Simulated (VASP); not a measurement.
# Zn2Re with optPBE-vdW: from relaxation to properties, part 2 of 4

Aim: relax Zn2Re, then compute properties on the relaxed cell. The cell is invented: other elements were put on sites of a known structure type. It may not be a known or stable phase. Left out of this account: 1 further run (elastic: elastic constants of a metal on too coarse a mesh).

VASP 6.6.1; optPBE-vdW; plane waves and PAW (Zn, Re); invented cell.

Still holding for the runs below: This run has no spin polarisation. Its electron count is odd, so without a moment it is a metal by construction. The k-mesh is coarse for a metal.

So far. Step 2 (Relaxing cell and atoms (optPBE-vdW)): It ends with forces that vanish by symmetry and a pressure of 0.04 GPa. The relaxed cell has a = 5.982 Å (conventional setting).

## 3. Second relaxation

A relaxation keeps the plane waves of the cell it began with, so it is repeated from the new cell, on a basis made for it.

INCAR reads:

```
SYSTEM = Zn2Re
PREC = Accurate
ENCUT = 400
EDIFF = 1E-06
NELM = 100
ISMEAR = 1
SIGMA = 0.2
LREAL = .FALSE.
ALGO = Normal
GGA = OR
AGGAC = 0
LUSE_VDW = .TRUE.
LASPH = .TRUE.
NBANDS = 21
LORBIT = 11
LWAVE = .FALSE.
LCHARG = .FALSE.
IBRION = 2
NSW = 60
ISIF = 3
EDIFFG = -0.01
```

POSCAR reads:

```
Zn2Re
1.0
    0.0000000000      2.9910794267      2.9910794267
    2.9910794267      0.0000000000      2.9910794267
    2.9910794267      2.9910794267      0.0000000000
Zn Re
2 1
Direct
    0.2500000000      0.2500000000      0.2500000000
    0.7500000000      0.7500000000      0.7500000000
    0.0000000000      0.0000000000      0.0000000000
```

KPOINTS reads:

```
Automatic mesh
0
Gamma
7 7 7
0 0 0
```

Potentials, in the order of the species: Zn and Re (PBE family, release 64).

Started as:

```
$ mpirun -np 1 vasp_std
```

The log of the run:

```text
[banner, memory and clock lines left out]
running    1 mpi-ranks, on    1 nodes
 distrk:  each k-point on    1 cores,    1 groups
 distr:  one band on    1 cores,    1 groups

 POSCAR found type information on POSCAR ZnRe
 POSCAR found :  2 types and       3 ions
 [... a notice as in an earlier step ...]

 [... a notice as in an earlier step ...]

 LDA part: xc-table for (Slater+PW92), standard interpolation
 POSCAR, INCAR and KPOINTS ok, starting setup
 FFT: planning ... GRIDC
 FFT: planning ... GRID_SOFT
 FFT: planning ... GRID
 WAVECAR not read
 entering main loop
       N       E                     dE             d eps       ncg     rms          rms(c)
DAV:   1     0.136394071529E+03    0.13639E+03   -0.13180E+04  1275   0.174E+03
DAV:   2     0.392834932465E+01   -0.13247E+03   -0.12693E+03  1315   0.398E+02
DAV:   3    -0.252317411827E+01   -0.64515E+01   -0.63550E+01  1195   0.847E+01
DAV:   4    -0.257790091358E+01   -0.54727E-01   -0.53647E-01  1205   0.660E+00
DAV:   5    -0.257903847040E+01   -0.11376E-02   -0.11364E-02  1152   0.805E-01    0.177E+01
DAV:   6    -0.213354680448E+01    0.44549E+00   -0.15163E+00  1350   0.252E+01    0.645E+00
DAV:   7    -0.210527713205E+01    0.28270E-01   -0.63487E-02  1403   0.357E+00    0.372E+00
DAV:   8    -0.209661768968E+01    0.86594E-02   -0.24612E-02  1520   0.338E+00    0.258E-01
DAV:   9    -0.209550807503E+01    0.11096E-02   -0.40114E-03  1470   0.152E+00    0.861E-02
DAV:  10    -0.209562062539E+01   -0.11255E-03   -0.49832E-04  1200   0.321E-01    0.599E-02
DAV:  11    -0.209563700830E+01   -0.16383E-04   -0.17773E-04  1099   0.220E-01    0.837E-03
DAV:  12    -0.209563642573E+01    0.58257E-06   -0.15445E-05  1364   0.702E-02    0.469E-03
DAV:  13    -0.209563676005E+01   -0.33432E-06   -0.62594E-07   659   0.144E-02
   1 F= -.20956368E+01 E0= -.20905509E+01  d E =-.209564E+01
 curvature:   0.00 expect dE= 0.000E+00 dE for cont linesearch  0.000E+00
 trial: gam= 0.00000 g(F)=  0.778E-44 g(S)=  0.110E-03 ort = 0.000E+00 (trialstep = 0.100E+01)
 search vector abs. value=  0.110E-03
 bond charge predicted
       N       E                     dE             d eps       ncg     rms          rms(c)
DAV:   1    -0.209766953167E+01   -0.20331E-02   -0.31243E-02  1028   0.500E+00    0.415E-01
DAV:   2    -0.209589286427E+01    0.17767E-02   -0.82727E-03  1211   0.199E+00    0.129E-01
DAV:   3    -0.209572305812E+01    0.16981E-03   -0.38140E-04  1500   0.455E-01    0.744E-02
DAV:   4    -0.209568050626E+01    0.42552E-04   -0.31366E-05  1520   0.128E-01    0.442E-02
DAV:   5    -0.209565452078E+01    0.25985E-04   -0.12630E-05  1512   0.555E-02    0.988E-03
DAV:   6    -0.209565517641E+01   -0.65563E-06   -0.25833E-06   766   0.201E-02
   2 F= -.20956552E+01 E0= -.20905825E+01  d E =-.184164E-04
 trial-energy change:   -0.000018  1 .order   -0.000034   -0.000110    0.000042
 step:   0.5743(harm=  0.7215)  dis= 0.00000  next Energy=    -2.095665 (dE=-0.286E-04)
 reached required accuracy - stopping structural energy minimisation
```

The job ended after 39 s (1 MPI rank of Intel Xeon 6975P-C (Granite Rapids), shared host; peak memory 0.33 GiB).

Parts of OUTCAR (step 3):

```text
  LATTYP: Found a face centered cubic cell.
 ALAT       =     5.9821588534

The static configuration has the point symmetry O_h .

 Found     20 irreducible k-points:

   ENCUT  =  400.0 eV  29.40 Ry    5.42 a.u.   6.90  6.90  6.90*2*pi/ulx,y,z

   NELECT =      31.0000    total number of electrons

 E-fermi :   2.5247

 k-point     1 :       0.0000    0.0000    0.0000
  band No.  band energies     occupation
    ...
     12       0.4063      2.00000
     13       0.4063      2.00000
     14       0.4063      2.00000
     15       2.5452      0.82782
     16       2.5452      0.82781
     17       6.3550     -0.00000
     18      10.4781      0.00000
     19      10.4781      0.00000
     20      10.4781      0.00000
     21      10.9912      0.00000

 k-point     2 :       0.1429    0.0000    0.0000
  band No.  band energies     occupation
    ...
     12       0.0137      2.00000
     13       0.5668      2.00000
     14       0.5668      2.00000
     15       2.4521      1.57234
     16       2.4521      1.57233
     17       6.7313      0.00000
     18       7.8571      0.00000
     19       9.3963      0.00000
     20       9.3963      0.00000
     21      10.4713      0.00000

Total vdW correction in eV:      6.1449561

  Total       -0.0184095     -0.0184095     -0.0184095     -0.0000000     -0.0000000      0.0000000
  in kB       -0.5498454     -0.5498454     -0.5498454     -0.0000000     -0.0000000      0.0000000
  external PRESSURE =      -0.5498454 kB  Pullay stress =       0.0000000 kB

  energy-cutoff  :      400.00
  volume of cell :       53.64
      direct lattice vectors                 reciprocal lattice vectors
    -0.000000000  2.993372880  2.993372880    -0.167035655  0.167035655  0.167035655
     2.993372880 -0.000000000  2.993372880     0.167035655 -0.167035655  0.167035655
     2.993372880  2.993372880  0.000000000     0.167035655  0.167035655 -0.167035655

 POSITION                                       TOTAL-FORCE (eV/Angst)
 -----------------------------------------------------------------------------------
      1.49669      1.49669      1.49669         0.000000      0.000000      0.000000
      4.49006      4.49006      4.49006        -0.000000     -0.000000     -0.000000
      2.99337     -0.00000      2.99337        -0.000000      0.000000     -0.000000
 -----------------------------------------------------------------------------------
    total drift:                                0.000000      0.000000      0.000000

  FREE ENERGIE OF THE ION-ELECTRON SYSTEM (eV)
  ---------------------------------------------------
  free  energy   TOTEN  =        -2.0956551764 eV

  energy  without entropy=       -2.0804370304  energy(sigma->0) =       -2.09058246

Total vdW correction in eV:      6.1449156

 total charge
# of ion       s       p       d       tot
------------------------------------------
    1        0.664   0.486   9.728  10.877
    2        0.664   0.486   9.728  10.877
    3        0.558   0.317   4.922   5.797
--------------------------------------------------
tot          1.885   1.289  24.378  27.552

[... 5 parts as in an earlier step ...]

[... 6 further parts left out ...]
```

CONTCAR:

```
Zn2Re
   1.00000000000000
    -0.0000000000000000    2.9933728797264290    2.9933728797264290
     2.9933728797264290   -0.0000000000000000    2.9933728797264290
     2.9933728797264290    2.9933728797264290    0.0000000000000000
  Zn              Re
     2     1
Direct
     0.2500000000000000    0.2500000000000000    0.2500000000000000
     0.7500000000000000    0.7500000000000000    0.7500000000000000
     0.0000000000000000    1.0000000000000000    0.0000000000000000
```

Little changed from the start: no atom moved by 0.005 Å and no cell edge by 0.1 %.

Numbers from this step:

```
free energy (TOTEN)             : -2.096 eV
energy at zero smearing         : -2.091 eV
Fermi energy                    : 2.525 eV
pressure                        : -0.05498 GPa
SCF cycles over all ionic steps : 19
```

It ends with forces that vanish by symmetry and a pressure of -0.05 GPa.

## 4. Single point with fields (optPBE-vdW)

A single point on the relaxed cell gives a clean self-consistent state, with density, ELF and potential written out.

Changes to INCAR since step 3:

```diff
@@ -16,6 +16,5 @@
 LWAVE = .FALSE.
-LCHARG = .FALSE.
-IBRION = 2
-NSW = 60
-ISIF = 3
-EDIFFG = -0.01
+LCHARG = .TRUE.
+ISIF = 2
+LELF = .TRUE.
+LVHAR = .TRUE.
```

POSCAR reads:

```
Zn2Re
1.0
    0.0000000000      2.9933728797      2.9933728797
    2.9933728797      0.0000000000      2.9933728797
    2.9933728797      2.9933728797      0.0000000000
Zn Re
2 1
Direct
    0.2500000000      0.2500000000      0.2500000000
    0.7500000000      0.7500000000      0.7500000000
    0.0000000000      0.0000000000      0.0000000000
```

KPOINTS is that of step 3.

Started as:

```
$ mpirun -np 1 vasp_std
```

The log of the run:

```text
[... set-up lines as in an earlier step ...]
 entering main loop
       N       E                     dE             d eps       ncg     rms          rms(c)
DAV:   1     0.133774133513E+03    0.13377E+03   -0.13370E+04  1270   0.176E+03
DAV:   2     0.344870381610E+01   -0.13033E+03   -0.12458E+03  1315   0.383E+02
DAV:   3    -0.252233755425E+01   -0.59710E+01   -0.58781E+01  1162   0.807E+01
DAV:   4    -0.257773535354E+01   -0.55398E-01   -0.54396E-01  1214   0.643E+00
DAV:   5    -0.257910650067E+01   -0.13711E-02   -0.13680E-02  1135   0.829E-01    0.177E+01
DAV:   6    -0.213362409577E+01    0.44548E+00   -0.15155E+00  1360   0.252E+01    0.640E+00
DAV:   7    -0.210563963141E+01    0.27984E-01   -0.65702E-02  1420   0.363E+00    0.371E+00
DAV:   8    -0.209701545979E+01    0.86242E-02   -0.25705E-02  1520   0.346E+00    0.254E-01
DAV:   9    -0.209586003010E+01    0.11554E-02   -0.41666E-03  1475   0.155E+00    0.860E-02
DAV:  10    -0.209597542759E+01   -0.11540E-03   -0.52544E-04  1218   0.332E-01    0.612E-02
DAV:  11    -0.209599061985E+01   -0.15192E-04   -0.18658E-04  1079   0.226E-01    0.841E-03
DAV:  12    -0.209599006959E+01    0.55026E-06   -0.14965E-05  1403   0.682E-02    0.497E-03
DAV:  13    -0.209599038065E+01   -0.31106E-06   -0.53679E-07   633   0.147E-02
   1 F= -.20959904E+01 E0= -.20909181E+01  d E =-.152168E-01
```

It took 25 s on 1 MPI rank; peak memory 0.32 GiB.

OUTCAR, selected parts (step 4):

```text
  LATTYP: Found a face centered cubic cell.
 ALAT       =     5.9867457594

The static configuration has the point symmetry O_h .

 Found     20 irreducible k-points:

   NELECT =      31.0000    total number of electrons

 E-fermi :   2.5249

 k-point     1 :       0.0000    0.0000    0.0000
  band No.  band energies     occupation
    ...
     12       0.4064      2.00000
     13       0.4064      2.00000
     14       0.4064      2.00000
     15       2.5453      0.82777
     16       2.5453      0.82776
     17       6.3550     -0.00000
     18      10.4781      0.00000
     19      10.4782      0.00000
     20      10.4782      0.00000
     21      10.9912      0.00000

 k-point     2 :       0.1429    0.0000    0.0000
  band No.  band energies     occupation
    ...
     12       0.0138      2.00000
     13       0.5669      2.00000
     14       0.5669      2.00000
     15       2.4522      1.57232
     16       2.4522      1.57230
     17       6.7314      0.00000
     18       7.8572      0.00000
     19       9.3964      0.00000
     20       9.3964      0.00000
     21      10.4713      0.00000

Total vdW correction in eV:      6.1449155

  Total       -0.0346322     -0.0346322     -0.0346322      0.0000000     -0.0000000      0.0000000
  in kB       -1.0343763     -1.0343763     -1.0343763      0.0000000     -0.0000000      0.0000000
  external PRESSURE =      -1.0343763 kB  Pullay stress =       0.0000000 kB

  energy-cutoff  :      400.00
  volume of cell :       53.64
      direct lattice vectors                 reciprocal lattice vectors
     0.000000000  2.993372880  2.993372880    -0.167035655  0.167035655  0.167035655
     2.993372880  0.000000000  2.993372880     0.167035655 -0.167035655  0.167035655
     2.993372880  2.993372880  0.000000000     0.167035655  0.167035655 -0.167035655

 POSITION                                       TOTAL-FORCE (eV/Angst)
 -----------------------------------------------------------------------------------
      1.49669      1.49669      1.49669         0.000000      0.000000      0.000000
      4.49006      4.49006      4.49006        -0.000000     -0.000000     -0.000000
      0.00000      0.00000      0.00000        -0.000000      0.000000     -0.000000
 -----------------------------------------------------------------------------------
    total drift:                                0.000000      0.000000      0.000000

  FREE ENERGIE OF THE ION-ELECTRON SYSTEM (eV)
  ---------------------------------------------------
  free  energy   TOTEN  =        -2.0959903806 eV

  energy  without entropy=       -2.0807735971  energy(sigma->0) =       -2.09091812

Total vdW correction in eV:      6.1449140

[... 6 parts as in an earlier step ...]

[... 6 further parts left out ...]
```

This step gave:

```yaml
scf_cycles: 13
pressure: -0.1034 GPa
```

Valence electrons inside each PAW sphere by angular momentum. Sphere charges, by row:

```tsv
atom	s (e)	p (e)	d (e)	tot (e)
Zn1	0.664	0.486	9.728	10.88
Zn2	0.664	0.486	9.728	10.88
Re3	0.558	0.317	4.922	5.797
```

Electrostatic potential energy in the ac plane of a cell with a along [110], b along [-110] and c along [001] of the cube at fractional y = 0.000, with atoms of Zn and Re within 0.2 Å of it. With pseudopotentials it is smooth inside the atoms' cores, unlike the true potential.

Values in eV, 9 rows by 16 columns, each cell a mean:
```
-25 -16  -4  -2  -3  -2 -12 -24 -25 -16  -4  -2  -3  -2 -12 -24
 -8  -4  -6  -9  -9  -8  -3  -7  -8  -4  -6  -9  -9  -8  -3  -7
  3   2  -6  -8  -8  -9   0   3   3   2  -6  -8  -8  -9   0   3
  5   4   1  -5  -6  -1   3   5   5   4   1  -5  -6  -1   3   5
  5   5   3   2   1   3   4   5   5   5   3   2   1   3   4   5
  5   4  -1  -7  -8  -4   3   4   5   4  -1  -7  -8  -4   3   4
  2   1  -7  -8  -7  -9   0   2   2   1  -7  -8  -7  -9   0   2
-13  -6  -5  -9  -9  -7  -5 -11 -13  -6  -5  -9  -9  -7  -5 -11
-27 -18  -4   0   0  -1 -13 -26 -27 -18  -4   0   0  -1 -13 -26
```
Columns run along a (8.5 Å; values clipped at the 3rd and 97th percentile), rows up along c (6.0 Å), edges of the conventional cell, whose origin can differ from the input's. Atoms in or near the plane, at fractional coordinates: Zn at (0.25, 0.25), Zn at (0.75, 0.25), Zn at (0.25, 0.75), Zn at (0.75, 0.75), Re at (0.00, 0.00), Re at (0.50, 0.00).

ELF in the ac plane of a cell with a along [110], b along [-110] and c along [001] of the cube at fractional y = 0.000, with atoms of Zn and Re within 0.2 Å of it. It is the smooth field of the valence electrons, not physical close to the nuclei.

Ten even steps from '_' (0.01) to '@' (0.36), each cell a mean:
```
__..**@@@@%%##%%@@%%--____..**@@@@%%##%%@@%%--__
::++@@@@%%****##@@@@##--::++@@@@%%****##@@@@##--
++##@@%%**::::==##@@%%**++##@@%%**::::==##@@%%**
**##%%##--____..**##%%****##%%##--____..**##%%**
==******--..__::++****++==******--..__::++****++
::--++++++==--++++++==::::--++++++==--++++++==::
__..--++**********==::____..--++**********==::__
____::++##%%%%%%**--..______::++##%%%%%%**--..__
____::++########**--..______::++########**--..__
..::==++****++**++++--....::==++****++**++++--..
--==**++++::..--++++++----==**++++::..--++++++--
++####**--____..++####**++####**--____..++####**
++##@@##==..__::**%%%%**++##@@##==..__::**%%%%**
==**@@@@##====**%%@@%%++==**@@@@##====**%%@@%%++
__--%%@@%%##**##@@@@++..__--%%@@%%##**##@@@@++..
::__++@@@@@@%%@@@@##::__::__++@@@@@@%%@@@@##::__
```
Columns run along a (8.5 Å), rows up along c (6.0 Å), edges of the conventional cell, whose origin can differ from the input's. Atoms in or near the plane, at fractional coordinates: Zn at (0.25, 0.25), Zn at (0.75, 0.25), Zn at (0.25, 0.75), Zn at (0.75, 0.75), Re at (0.00, 0.00), Re at (0.50, 0.00).

Valence density in the ac plane of a cell with a along [110], b along [-110] and c along [001] of the cube at fractional y = 0.000, with atoms of Zn and Re within 0.2 Å of it. It is the smooth field of the valence electrons, not physical close to the nuclei.

Ten steps, logarithmic in the rise over the least value, from '_' (0 e/Å³) to '@' (16 e/Å³), each cell a mean:
```
====--::........::--========--::........::--====
------::::----::::::----------::::----::::::----
::::::::==##%%**--::::::::::::::==##%%**--::::::
......::**@@@@%%==::..........::**@@@@%%==::....
____..::**%%@@##--....______..::**%%@@##--....__
______..--++**==::..__________..--++**==::..____
________..::::....______________..::::....______
________........________________........________
________........________________........________
______..::----::..____________..::----::..______
____....==##%%**::..________....==##%%**::..____
......::**@@@@%%==............::**@@@@%%==......
::..::::**%%@@##--::....::..::::**%%@@##--::....
----::::--++**==::::::------::::--++**==::::::--
====--::::::::::::::--======--::::::::::::::--==
====--::........::--========--::........::--====
```
Columns run along a (8.5 Å), rows up along c (6.0 Å), edges of the conventional cell, whose origin can differ from the input's. Atoms in or near the plane, at fractional coordinates: Zn at (0.25, 0.25), Zn at (0.75, 0.25), Zn at (0.25, 0.75), Zn at (0.75, 0.75), Re at (0.00, 0.00), Re at (0.50, 0.00).

In this run the pressure is -0.10 GPa, small enough to go on.

(Continued in part 3 of 4.)

[Lines on the potential files, build, host, timing and source positions are cut from VASP's logs without a mark.]

[Logs are printed without paths, hosts, clocks, repeated set-up lines and the standing remarks that a program may print on its own settings, such as how far it seeks lower states.]

[Hosts, paths, dates, database ids (printed as entryN), source tags and the programs' standing remarks are cut or masked in the printed files.]

[A measured line is paired with the nearest computed mode of its activity, which favours agreement.]

[In band tables of VASP the shares of atoms and orbitals are scaled to a sum of 1 inside the atoms' spheres.]
